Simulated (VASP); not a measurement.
Method: PBEsol GGA, VASP's PBE PAW potentials (set 64) (plane waves; VASP 6.6.1).

A VASP calculation is set up with these files.

### KPOINTS
```
K-points
0
G
11 11 2
```

**INCAR**
```
! general
SYSTEM=C
PREC  =Accurate
ENCUT =520
LREAL =.FALSE.
LASPH =.TRUE.

! electronic loop
EDIFF =1E-6
NELM  =100
ALGO  =Normal

! smearing
ISMEAR=0
SIGMA =0.05

! functional
GGA   =PS

! ions
IBRION=2
NSW   =60
ISIF  =3
EDIFFG=-0.01

! output
LWAVE =.FALSE.
LCHARG=.FALSE.
```

POSCAR:
```
C
1
    2.4680300000     0.0000000000     0.0000000000
   -1.2340150000     2.1373770000     0.0000000000
    0.0000000000     0.0000000000    19.9982900000
C
2
Direct
  0.6666670000   0.3333330000   0.0000000000
  0.3333330000   0.6666670000   0.0000000000
```

POTCAR, in this order: C (PBE.64 set). Program: vasp_std.

What VASP printed:

File OSZICAR:
```
       N       E                     dE             d eps       ncg     rms          rms(c)
DAV:   1     0.421760349300E+02    0.42176E+02   -0.32688E+03   544   0.725E+02
DAV:   2    -0.172333036632E+02   -0.59409E+02   -0.52435E+02   736   0.124E+02
DAV:   3    -0.205035396144E+02   -0.32702E+01   -0.32702E+01   728   0.441E+01
DAV:   4    -0.205283653905E+02   -0.24826E-01   -0.24826E-01   856   0.403E+00
DAV:   5    -0.205283881988E+02   -0.22808E-04   -0.22808E-04   744   0.122E-01    0.633E+00
DAV:   6    -0.196315436054E+02    0.89684E+00   -0.87589E-01   664   0.668E+00    0.369E+00
DAV:   7    -0.192893099619E+02    0.34223E+00   -0.11426E+00   800   0.753E+00    0.879E-01
DAV:   8    -0.192841797673E+02    0.51302E-02   -0.14589E-02   760   0.110E+00    0.111E-01
DAV:   9    -0.192832788570E+02    0.90091E-03   -0.60473E-04   832   0.161E-01    0.792E-02
DAV:  10    -0.192813422528E+02    0.19366E-02   -0.44455E-03   760   0.327E-01    0.569E-02
DAV:  11    -0.192820800971E+02   -0.73784E-03   -0.78610E-05   648   0.640E-02    0.510E-02
DAV:  12    -0.192825278015E+02   -0.44770E-03   -0.17294E-04   656   0.744E-02    0.200E-02
DAV:  13    -0.192832234945E+02   -0.69569E-03   -0.83848E-05   632   0.412E-02    0.121E-02
DAV:  14    -0.192833926553E+02   -0.16916E-03   -0.16152E-05   712   0.199E-02    0.471E-03
DAV:  15    -0.192834841002E+02   -0.91445E-04   -0.10625E-05   608   0.129E-02    0.298E-03
DAV:  16    -0.192834884052E+02   -0.43050E-05   -0.19401E-07   768   0.286E-03    0.477E-04
DAV:  17    -0.192834942195E+02   -0.58144E-05   -0.29443E-07   640   0.240E-03    0.525E-04
DAV:  18    -0.192834968251E+02   -0.26056E-05   -0.55527E-09   696   0.494E-04    0.176E-04
DAV:  19    -0.192834980414E+02   -0.12163E-05   -0.52697E-09   608   0.343E-04    0.566E-05
DAV:  20    -0.192834985053E+02   -0.46391E-06   -0.38352E-09   640   0.256E-04
   1 F= -.19283499E+02 E0= -.19283499E+02  d E =-.192835E+02
       N       E                     dE             d eps       ncg     rms          rms(c)
DAV:   1    -0.192803287608E+02    0.31693E-02   -0.20855E-01   528   0.492E+00    0.314E-01
DAV:   2    -0.192790810631E+02    0.12477E-02   -0.22591E-03   632   0.461E-01    0.204E-01
DAV:   3    -0.192782546415E+02    0.82642E-03   -0.11367E-03   648   0.275E-01    0.359E-02
DAV:   4    -0.192782543932E+02    0.24833E-06   -0.22662E-05   720   0.415E-02    0.148E-02
DAV:   5    -0.192782541441E+02    0.24909E-06   -0.57757E-06   688   0.162E-02
   2 F= -.19278254E+02 E0= -.19278254E+02  d E =0.524436E-02
       N       E                     dE             d eps       ncg     rms          rms(c)
DAV:   1    -0.192856446058E+02   -0.73902E-02   -0.10146E-01   528   0.341E+00    0.220E-01
DAV:   2    -0.192850490392E+02    0.59557E-03   -0.11290E-03   696   0.323E-01    0.142E-01
DAV:   3    -0.192846506157E+02    0.39842E-03   -0.55554E-04   616   0.191E-01    0.270E-02
DAV:   4    -0.192846562968E+02   -0.56812E-05   -0.11243E-05   728   0.291E-02    0.120E-02
DAV:   5    -0.192846644808E+02   -0.81840E-05   -0.22035E-06   600   0.104E-02    0.346E-03
DAV:   6    -0.192846676075E+02   -0.31267E-05   -0.10719E-07   728   0.194E-03    0.212E-03
DAV:   7    -0.192846765834E+02   -0.89759E-05   -0.16379E-06   648   0.526E-03    0.820E-04
DAV:   8    -0.192846784124E+02   -0.18290E-05   -0.15666E-07   680   0.156E-03    0.670E-04
DAV:   9    -0.192846793583E+02   -0.94590E-06   -0.13580E-07   640   0.130E-03
   3 F= -.19284679E+02 E0= -.19284679E+02  d E =-.118085E-02
```

**OUTCAR**
```
------------------------ aborting loop because EDIFF is reached ----------------------------------------
  FORCE on cell =-STRESS in cart. coord.  units (eV):
  Direction    XX          YY          ZZ          XY          YZ          ZX
  --------------------------------------------------------------------------------------
  Total       -0.0043389     -0.0043389     -0.0112928     -0.0000000     -0.0000000      0.0000000
  in kB       -0.0662853     -0.0662853     -0.1725197     -0.0000000     -0.0000000      0.0000000
  external PRESSURE =      -0.1016968 kB  Pullay stress =       0.0000000 kB
  volume of cell :      104.88
      direct lattice vectors                 reciprocal lattice vectors
     2.460886374  0.000000000 -0.000000000     0.406357648  0.234610663  0.000000000
    -1.230443187  2.131190435  0.000000000    -0.000000000  0.469221325  0.000000000
    -0.000000000 -0.000000000 19.996797716     0.000000000  0.000000000  0.050008007
 POSITION                                       TOTAL-FORCE (eV/Angst)
 -----------------------------------------------------------------------------------
      1.23044      0.71040     -0.00000        -0.000000      0.000000      0.000000
     -0.00000      1.42079      0.00000         0.000000     -0.000000     -0.000000
 -----------------------------------------------------------------------------------
    total drift:                                0.000000     -0.000000      0.000000
  FREE ENERGIE OF THE ION-ELECTRON SYSTEM (eV)
  ---------------------------------------------------
  free  energy   TOTEN  =       -19.2846793583 eV

  energy  without entropy=      -19.2846793583  energy(sigma->0) =      -19.28467936

 reached required accuracy - stopping structural energy minimisation
```
(Selected blocks of OUTCAR.)

### CONTCAR
```
C
   1.00000000000000
     2.4608863736889832    0.0000000000000000   -0.0000000000000000
    -1.2304431868444916    2.1311904353374027    0.0000000000000000
    -0.0000000000000000   -0.0000000000000000   19.9967977160402128
  C
     2
Direct
     0.6666669999999968    0.3333330000000032    0.0000000000000000
     0.3333330000000032    0.6666669999999968    0.0000000000000000
```

File OUTCAR:
```
 val. band max:       -3.5774584335   @ k =   0.3636   0.2727   0.5000

 cond. band min:      -2.0647639405   @ k =   0.3636   0.2727   0.0000


 Fermi energy:        -3.3029916890

 k-point     1 :       0.0000    0.0000    0.0000
  band No.  band energies     occupation
      1     -22.3353      2.00000
      2     -10.4918      2.00000
      3      -5.8052      2.00000
      4      -5.8051      2.00000
      5       0.5852      0.00000
      6       1.3975      0.00000
      7       1.6368      0.00000
      8       2.6366      0.00000

 k-point     2 :       0.0909    0.0000    0.0000
  band No.  band energies     occupation
      1     -22.1393      2.00000
      2     -10.2570      2.00000
      3      -6.5743      2.00000
      4      -6.2087      2.00000
      5       0.8508      0.00000
      6       1.6672      0.00000
      7       1.9097      0.00000
      8       2.9069      0.00000

 k-point     3 :       0.1818   -0.0000    0.0000
  band No.  band energies     occupation
      1     -21.5537      2.00000
      2      -9.5601      2.00000
      3      -8.4625      2.00000
      4      -7.1155      2.00000
      5       1.6472      0.00000
      6       2.4741      0.00000
      7       2.7283      0.00000
      8       3.7158      0.00000

 k-point     4 :       0.2727    0.0000    0.0000
  band No.  band energies     occupation
      1     -20.5867      2.00000
      2     -10.8115      2.00000
      3      -8.4296      2.00000
      4      -8.0633      2.00000
      5       2.9704      0.00000
      6       3.6738      0.00000
      7       3.9962      0.00000
      8       4.0919      0.00000

 k-point     5 :       0.3636    0.0000    0.0000
  band No.  band energies     occupation
      1     -19.2565      2.00000
      2     -13.2104      2.00000
      3      -8.7877      2.00000
      4      -6.9502      2.00000
      5       1.2986      0.00000
      6       4.6967      0.00000
      7       4.9514      0.00000
...
```

The cell holds a wide vacuum, so values per volume refer to the whole cell.

The sheet is graphene, a semimetal whose valence and conduction bands touch at the K point. The 11 × 11 in-plane mesh misses K, so the gap between the printed band edges is an artefact of the mesh.
